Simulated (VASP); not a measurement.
# B2Rh (Fd-3m) in VASP: a series of runs, part 2 of 2

VASP 6.6.1. The steps go on from the part before.

## (3) Relaxation of the atoms, LDA

File INCAR:

```
PREC = Accurate ; ENCUT = 520
EDIFF = 1E-6 ; ISMEAR = 0
SIGMA = 0.05 ; LREAL = False
LASPH = True ; NELM = 100
ALGO = Normal ; ISIF = 2
LWAVE = False ; LCHARG = False
GGA = CA ; IBRION = 2
NSW = 60 ; EDIFFG = -0.01
```

File KPOINTS:

```
Automatic mesh
0
Gamma
  7 7 7
```

File POSCAR:

```
B2Rh
1.0
    0.0000000000      3.1169279700      3.1169279700
    3.1169279700      0.0000000000      3.1169279700
    3.1169279700      3.1169279700      0.0000000000
B Rh
4 2
Direct
    0.6250000000      0.1250000000      0.6250000000
    0.6250000000      0.6250000000      0.1250000000
    0.1250000000      0.6250000000      0.6250000000
    0.6250000000      0.6250000000      0.6250000000
    0.2500000000      0.2500000000      0.2500000000
    0.0000000000      0.0000000000      0.0000000000
```

Potentials or basis: VASP PAW LDA potentials, release 64 (B, Rh_pv).

On the command line:

```
> cat potpaw_LDA.64/B/POTCAR potpaw_LDA.64/Rh_pv/POTCAR > POTCAR
> mpirun -np 1 vasp_std > vasp.out
```

OUTCAR:

```text
PREC = Accurate
   ENCUT = 520
   EDIFF = 1E-6
   ISMEAR = 0
   LREAL = False
   LASPH = True
   NELM = 100
   ISIF = 2
   GGA = CA
   IBRION = 2
   NSW = 60
   EDIFFG = -0.01

 ion  position               nearest neighbor table
   1  0.625  0.125  0.625-   5 2.58   5 2.58   6 2.58   6 2.58   5 2.58   6 2.58
   2  0.625  0.625  0.125-   5 2.58   5 2.58   6 2.58   6 2.58   5 2.58   6 2.58
   3  0.125  0.625  0.625-   5 2.58   5 2.58   6 2.58   6 2.58   5 2.58   6 2.58
   4  0.625  0.625  0.625-   5 2.58   5 2.58   5 2.58   6 2.58   6 2.58   6 2.58
   5  0.250  0.250  0.250-   1 2.58   3 2.58   4 2.58   2 2.58   3 2.58   4 2.58   1 2.58   2 2.58
                             4 2.58   1 2.58   2 2.58   3 2.58   6 2.70   6 2.70   6 2.70   6 2.70
   6  0.000  0.000  0.000-   1 2.58   2 2.58   4 2.58   2 2.58   3 2.58   4 2.58   1 2.58   3 2.58
                             4 2.58   1 2.58   2 2.58   3 2.58   5 2.70   5 2.70   5 2.70   5 2.70

  LATTYP: Found a face centered cubic cell.
 ALAT       =     6.2338559400

  Lattice vectors:

 A1 = (   0.0000000000,   3.1169279700,   3.1169279700)
 A2 = (   3.1169279700,   0.0000000000,   3.1169279700)
 A3 = (   3.1169279700,   3.1169279700,   0.0000000000)

Analysis of symmetry for initial positions (statically):
=====================================================================
 Subroutine PRICEL returns:
 Original cell was already a primitive cell.

 Routine SETGRP: Setting up the symmetry group for a
 face centered cubic supercell.

 Subroutine GETGRP returns: Found 48 space group operations
 (whereof 24 operations were pure point group operations)
 out of a pool of 48 trial point group operations.

The static configuration has the point symmetry T_d .
 The point group associated with its full space group is O_h .

Analysis of symmetry for dynamics (positions and initial velocities):
=====================================================================
 Subroutine PRICEL returns:
 Original cell was already a primitive cell.

 Routine SETGRP: Setting up the symmetry group for a
 face centered cubic supercell.

 Subroutine GETGRP returns: Found 48 space group operations
 (whereof 24 operations were pure point group operations)
 out of a pool of 48 trial point group operations.

The dynamic configuration has the point symmetry T_d .
 The point group associated with its full space group is O_h .

 Subroutine INISYM returns: Found 48 space group operations
 (whereof 24 operations are pure point group operations),
 and found     1 'primitive' translations

----------------------------------------------------------------------------------------

                                     Primitive cell

  volume of cell :      60.5634

  direct lattice vectors                    reciprocal lattice vectors
     0.000000000  3.116927970  3.116927970    -0.160414358  0.160414358  0.160414358
     3.116927970  0.000000000  3.116927970     0.160414358 -0.160414358  0.160414358
     3.116927970  3.116927970  0.000000000     0.160414358  0.160414358 -0.160414358

  length of vectors
     4.408001808  4.408001808  4.408001808     0.277845819  0.277845819  0.277845819

  position of ions in fractional coordinates (direct lattice)
     0.625000000  0.125000000  0.625000000
     0.625000000  0.625000000  0.125000000
     0.125000000  0.625000000  0.625000000
     0.625000000  0.625000000  0.625000000
     0.250000000  0.250000000  0.250000000
     0.000000000  0.000000000  0.000000000

  ion indices of the primitive-cell ions
[... 57 lines left out ...]
   number of dos      NEDOS =    301   number of ions     NIONS =      6
   total plane-waves  NPLWV =  46656
   dimension x,y,z NGX =    36 NGY =   36 NGZ =   36
   dimension x,y,z NGXF=    72 NGYF=   72 NGZF=   72
   ions per type =               4   2
   NGX,Y,Z   is equivalent  to a cutoff of  13.58, 13.58, 13.58 a.u.
   NGXF,Y,Z  is equivalent  to a cutoff of  27.15, 27.15, 27.15 a.u.
 SYSTEM =  unknown system
   PREC   = accura    normal or accurate (medium, high low for compatibility)
   ISTART =      0    job   : 0-new  1-cont  2-samecut
   ICHARG =      2    charge: 1-file 2-atom 10-const
   ISPIN  =      1    spin polarized calculation?
   LNONCOLLINEAR =      F non collinear calculations
   LSORBIT =      F    spin-orbit coupling
   LASPH  =      T    aspherical Exc in radial PAW
   ENCUT  =  520.0 eV  38.22 Ry    6.18 a.u.   8.20  8.20  8.20*2*pi/ulx,y,z
   NELM   =    100;   NELMIN=  2; NELMDL= -5     # of ELM steps
   EDIFF  = 0.1E-05   stopping-criterion for ELM
   LREAL  =      F    real-space projection
   EDIFFG = -.1E-01   stopping-criterion for IOM
   NSW    =     60    number of steps for IOM
   IBRION =      2    ionic relax: 0-MD 1-quasi-New 2-CG
   NFREE  =      1    steps in history (QN), initial steepest desc. (CG)
   ISIF   =      2    stress and relaxation
   ISYM   =      2    0-nonsym 1-usesym 2-fastsym
   POTIM  = 0.5000    time-step for ionic-motion
   TEBEG  =    0.0;   TEEND  =   0.0 temperature during run
   PSTRESS=    0.0 pullay stress
   NELECT =      42.0000    total number of electrons
   NUPDOWN=      -1.0000    fix difference up-down
   EMIN   =  10.00;   EMAX   =-10.00  energy-range for DOS
   EFERMI =   0.00;   METHOD = LEGACY
   ISMEAR =     0;   SIGMA  =   0.05  broadening in eV -4-tet -1-fermi 0-gaus
   EFERMI_NEDOS =   21; number of points for ismear=-14 and -15
   IALGO  =     38    algorithm
   IMIX   =      4    mixing-type and parameters
     AMIX     =   0.40;   BMIX     =  1.00
     AMIX_MAG =   1.60;   BMIX_MAG =  1.00
  volume/ion in A,a.u.               =      10.09        68.12
  Fermi-wavevector in a.u.,A,eV,Ry     =   1.449065  2.738336 28.569364  2.099789
  Thomas-Fermi vector in A             =   2.566834
   LORBIT       =      0    0 simple, 1 ext, 2 COOP (PROOUT), +10 PAW based schemes
   GGA     = CA    functional components
   LHFCALC =     F    Hartree Fock is set to
   AEXX    =    0.0000 exact exchange contribution
   IVDW    =     0    specifies the selected vdW correction
   LEPSILON=     F    determine dielectric tensor
   LRPA    =     F    only Hartree local field effects (RPA)
 conjugate gradient relaxation of ions
 non-spin polarized calculation
 Gauss-broadening in eV      SIGMA  =   0.05
  energy-cutoff  :      520.00
  volume of cell :       60.56
 maximum number of plane-waves:      1647
 NGX is ok and might be reduce to    36
   NGX = 17   NGY = 17   NGZ = 17

 number of electron      42.0000007 magnetization

 Free energy of the ion-electron system (eV)
  ---------------------------------------------------
  ext. energy  EPLUGINS =         0.00000000
  ---------------------------------------------------
  free energy    TOTEN  =       -41.57203622 eV

  energy without entropy =      -41.56863432  energy(sigma->0) =      -41.57033527

 E-fermi :   9.4803     XC(G=0): -12.8823

 val. band max:        9.4761628242   @ k =   0.1429   0.0000   0.0000
 cond. band min:       9.5242101343   @ k =   0.2857   0.1429   0.0000
 fundamental gap:      0.0480473101
 Fermi energy:         9.4802549244

 k-point     1 :       0.0000    0.0000    0.0000
  band No.  band energies     occupation
      1     -37.1428      2.00000
      2     -37.1428      2.00000
      3     -37.1428      2.00000
      4     -36.9384      2.00000
      5     -36.9384      2.00000
      6     -36.9384      2.00000
[... 549 lines left out ...]
     24      11.4929      0.00000
     25      12.0077      0.00000

------------------------ aborting loop because EDIFF is reached ----------------------------------------

  FORCE on cell =-STRESS in cart. coord.  units (eV):
  Direction    XX          YY          ZZ          XY          YZ          ZX
  --------------------------------------------------------------------------------------
  -------------------------------------------------------------------------------------
  Total      -16.1381707    -16.1381707    -16.1381707      0.0000000      0.0000000      0.0000000
  in kB     -426.9279552   -426.9279552   -426.9279552      0.0000000      0.0000000      0.0000000
  external PRESSURE =    -426.9279552 kB  Pullay stress =       0.0000000 kB

 VOLUME and BASIS-vectors are now :
 -----------------------------------------------------------------------------
  energy-cutoff  :      520.00
  volume of cell :       60.56
      direct lattice vectors                 reciprocal lattice vectors
     0.000000000  3.116927970  3.116927970    -0.160414358  0.160414358  0.160414358
     3.116927970  0.000000000  3.116927970     0.160414358 -0.160414358  0.160414358
     3.116927970  3.116927970  0.000000000     0.160414358  0.160414358 -0.160414358

 POSITION                                       TOTAL-FORCE (eV/Angst)
 -----------------------------------------------------------------------------------
      2.33770      3.89616      2.33770        -0.000000      0.000000      0.000000
      2.33770      2.33770      3.89616        -0.000000      0.000000      0.000000
      3.89616      2.33770      2.33770        -0.000000      0.000000      0.000000
      3.89616      3.89616      3.89616        -0.000000      0.000000      0.000000
      1.55846      1.55846      1.55846        -0.000000     -0.000000      0.000000
      0.00000      0.00000      0.00000         0.000000      0.000000     -0.000000
 -----------------------------------------------------------------------------------
    total drift:                                0.000000     -0.000000     -0.000000

  FREE ENERGIE OF THE ION-ELECTRON SYSTEM (eV)
  ---------------------------------------------------
  free  energy   TOTEN  =       -41.5720362176 eV

  energy  without entropy=      -41.5686343157  energy(sigma->0) =      -41.57033527

 reached required accuracy - stopping structural energy minimisation
```

OSZICAR:

```text
N       E                     dE             d eps       ncg     rms          rms(c)
DAV:   1     0.367589945760E+03    0.36759E+03   -0.24466E+04  1048   0.173E+03
DAV:   2    -0.253777864950E+02   -0.39297E+03   -0.38843E+03  1042   0.474E+02
DAV:   3    -0.425578467710E+02   -0.17180E+02   -0.16862E+02  1329   0.896E+01
DAV:   4    -0.428935258463E+02   -0.33568E+00   -0.33047E+00  1208   0.117E+01
DAV:   5    -0.429005022048E+02   -0.69764E-02   -0.69447E-02  1285   0.158E+00    0.179E+01
DAV:   6    -0.433592798038E+02   -0.45878E+00   -0.33361E+01  1234   0.348E+01    0.127E+01
DAV:   7    -0.415806601880E+02    0.17786E+01   -0.82957E+00  1265   0.214E+01    0.628E+00
DAV:   8    -0.416101186216E+02   -0.29458E-01   -0.76817E-01  1224   0.454E+00    0.184E+00
DAV:   9    -0.415738795623E+02    0.36239E-01   -0.13227E-01  1295   0.224E+00    0.479E-01
DAV:  10    -0.415723563710E+02    0.15232E-02   -0.78082E-03  1214   0.445E-01    0.194E-01
DAV:  11    -0.415720353102E+02    0.32106E-03   -0.16369E-03  1271   0.195E-01    0.179E-02
DAV:  12    -0.415720369851E+02   -0.16749E-05   -0.57659E-05  1128   0.493E-02    0.931E-03
DAV:  13    -0.415720362176E+02    0.76751E-06   -0.21688E-06   975   0.101E-02
   1 F= -.41572036E+02 E0= -.41570335E+02  d E =-.415720E+02
```

CONTCAR:

```text
B2Rh
   1.00000000000000
     0.0000000000000000    3.1169279699999999    3.1169279699999999
     3.1169279699999999    0.0000000000000000    3.1169279699999999
     3.1169279699999999    3.1169279699999999    0.0000000000000000
  B               Rh
     4     2
Direct
     0.6250000000000000    0.1250000000000000    0.6250000000000000
     0.6250000000000000    0.6250000000000000    0.1250000000000000
     0.1250000000000000    0.6250000000000000    0.6250000000000000
     0.6250000000000000    0.6250000000000000    0.6250000000000000
     0.2500000000000000    0.2500000000000000    0.2500000000000000
     0.0000000000000000    0.0000000000000000    0.0000000000000000

  0.00000000E+00  0.00000000E+00  0.00000000E+00
  0.00000000E+00  0.00000000E+00  0.00000000E+00
  0.00000000E+00  0.00000000E+00  0.00000000E+00
  0.00000000E+00  0.00000000E+00  0.00000000E+00
  0.00000000E+00  0.00000000E+00  0.00000000E+00
  0.00000000E+00  0.00000000E+00  0.00000000E+00
```

It took 19 s on 1 thread of AMD EPYC 9R45 (Zen 5), shared host; peak memory 0.15 GiB.

Results:

- Free energy: -41.5720 eV
- Pressure after relaxing: -42.7 GPa
- Band gap on the k mesh: none (metal or under the smearing width)

Final structure:
```yaml
crystal:
  lattice:
    - [0.00000, 3.11693, 3.11693]
    - [3.11693, 0.00000, 3.11693]
    - [3.11693, 3.11693, 0.00000]
  atoms:
    - { symbol: B, position: [0.62500, 0.12500, 0.62500] }
    - { symbol: B, position: [0.62500, 0.62500, 0.12500] }
    - { symbol: B, position: [0.12500, 0.62500, 0.62500] }
    - { symbol: B, position: [0.62500, 0.62500, 0.62500] }
    - { symbol: Rh, position: [0.25000, 0.25000, 0.25000] }
    - { symbol: Rh, position: [0.00000, 0.00000, 0.00000] }
```

Caveat: the relaxation stopped at its first step, so nothing moved; the pressure on the cell as given is tens of GPa.

## (4) Electron localisation function, TPSS+D2

File INCAR:

```
SYSTEM = B2Rh
ALGO = Normal ; EDIFF = 1E-6
ENCUT = 800 ; ISIF = 2
ISMEAR = -1 ; IVDW = 1
LASPH = .True. ; LCHARG = .True.
LELF = .True. ; LMIXTAU = .True.
LREAL = .False. ; LWAVE = .False.
METAGGA = TPSS ; NELM = 100
PREC = Accurate ; SIGMA = 0.02
```

File KPOINTS:

```
k-points
0
Gamma
  7 7 7
  0 0 0
```

POSCAR is that of step 3.

Potentials or basis: VASP PAW PBE potentials, release 64 (B_GW, Rh_GW).

On the command line:

```
> cat potpaw_PBE.64/B_GW/POTCAR potpaw_PBE.64/Rh_GW/POTCAR > POTCAR
> mpirun -np 1 vasp_std > vasp.out
```

Run time: 3.2 min. Hardware: 1 thread of AMD EPYC 9R45 (Zen 5), shared host; peak memory 0.29 GiB.

Results (log left out):

| Quantity | Value |
| --- | --- |
| Free energy | -60.7717 eV |
| Pressure | -45.7 GPa |
| Band gap on the k mesh | none (metal or under the smearing width) |
| Dispersion energy per atom | -0.449 eV |

Levels at points of the mesh, in eV from the Fermi level:
| k point | band 13 | band 14 | band 15 | band 16 | band 17 | band 18 |
| --- | --- | --- | --- | --- | --- | --- |
| (0.00, 0.00, 0.00) | -0.44 | -0.44 | -0.44 | 1.24 | 1.24 | 1.24 |

Caveat: atom-pairwise D2, TS and ULG terms overbind metals; the pressure on the cell as given is tens of GPa; the PAW data sets were made with another functional, which shifts forces and pressure a little; pairwise dispersion overbinds metals, which lowers pressure and volume.

## (5) For comparison

An earlier run on the cell as given: functional PBE; potentials or basis VASP PAW PBE potentials, release 64 (B, Rh_pv); cutoff 520 eV; k mesh 7 × 7 × 7; occupations fermi-dirac, width 0.05 eV; no spin polarisation.

- Pressure: -32.9 GPa
- Band gap on the k mesh: none (metal or under the smearing width)

## (6) Overview

| task | level | potentials or basis | cell | cutoff (eV) | smearing | other keys | gap on the mesh (eV) | pressure (GPa) |
| --- | --- | --- | --- | --- | --- | --- | --- | --- |
| relaxation of cell and atoms | PBE | VASP PAW PBE potentials, release 64 (B, Rh_pv) | relaxed | 600 | gaussian 0.05 eV | - | none | 0.0 |
| relaxation of the atoms | LDA | VASP PAW LDA potentials, release 64 (B, Rh_pv) | atoms relaxed | 520 | gaussian 0.05 eV | - | none | -42.7 |
| electron localisation function | TPSS+D2 | VASP PAW PBE potentials, release 64 (B_GW, Rh_GW) | as given | 800 | fermi-dirac 0.02 eV | ENCUT = 800 | none | -45.7 |
| single point | PBE | VASP PAW PBE potentials, release 64 (B, Rh_pv) | as given | 520 | fermi-dirac 0.05 eV | - | none | -32.9 |

Alike in all rows: no spin polarisation; k mesh 7 × 7 × 7.

Caveats: the pressure on the cell as given is tens of GPa (some runs); the relaxation stopped at its first step, so nothing moved (some runs); atom-pairwise D2, TS and ULG terms overbind metals (some runs); the PAW data sets were made with another functional, which shifts forces and pressure a little (some runs); pairwise dispersion overbinds metals, which lowers pressure and volume (some runs).

Absolute energies hang on the potentials; compare differences alone.
